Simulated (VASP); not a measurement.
OSZICAR of a VASP run on MnSb (NiAs type):

**OSZICAR**
```
       N       E                     dE             d eps       ncg     rms          rms(c)
DAV:   1     0.271726132214E+03    0.27173E+03   -0.16853E+04  3640   0.113E+03
DAV:   2    -0.639571528674E+01   -0.27812E+03   -0.26796E+03  3250   0.337E+02
DAV:   3    -0.207837548221E+02   -0.14388E+02   -0.14009E+02  3704   0.841E+01
DAV:   4    -0.210904692647E+02   -0.30671E+00   -0.30557E+00  3454   0.119E+01
DAV:   5    -0.210964833911E+02   -0.60141E-02   -0.60136E-02  3588   0.198E+00    0.135E+01
DAV:   6    -0.224418482962E+02   -0.13454E+01   -0.25719E+01  3372   0.517E+01    0.179E+01
DAV:   7    -0.221459978699E+02    0.29585E+00   -0.36889E+00  3354   0.217E+01    0.712E+00
DAV:   8    -0.221886584728E+02   -0.42661E-01   -0.40399E-01  3680   0.548E+00    0.398E+00
DAV:   9    -0.221794839338E+02    0.91745E-02   -0.83251E-02  3434   0.237E+00    0.137E+00
DAV:  10    -0.221924575133E+02   -0.12974E-01   -0.30816E-02  3520   0.179E+00    0.297E-01
DAV:  11    -0.221938221303E+02   -0.13646E-02   -0.31780E-03  3292   0.444E-01    0.135E-01
DAV:  12    -0.221939132029E+02   -0.91073E-04   -0.23303E-04  3560   0.134E-01    0.735E-02
DAV:  13    -0.221939699049E+02   -0.56702E-04   -0.83358E-05  3698   0.607E-02    0.315E-02
DAV:  14    -0.221939787906E+02   -0.88858E-05   -0.15532E-05  3454   0.295E-02    0.162E-02
DAV:  15    -0.221939794502E+02   -0.65960E-06   -0.20088E-06  2606   0.103E-02
   1 F= -.22193979E+02 E0= -.22193695E+02  d E =-.854765E-03  mag=     8.0260
```

### Question
Which electronic solver shows in the log?

### Answer
It is blocked Davidson (ALGO = Normal, or the opening steps of other solvers). The INCAR had ALGO = Normal.

### Question
How was spin treated?

### Answer
Collinear spin (ISPIN = 2): the summary line carries one mag value, 8.03 μB in the cell.

### Question
Can the final energy be trusted as converged?

### Answer
The run converged. It stopped with EDIFF = 1E-6, NELM = 100 (PBE GGA + U (Dudarev), plane waves, VASP's PBE PAW potentials (set 64)). The moments were started parallel, and other spin orders were not tried in this run.

The compound is MnSb in the NiAs type structure. The cell was not relaxed at this level. The run is one of a series of settings (LDAU = .TRUE., LDAUJ = 0 0, LDAUL = 2 -1, LDAUTYPE = 2, LDAUU = 4.0 0 against the base run), some of them coarse on purpose.
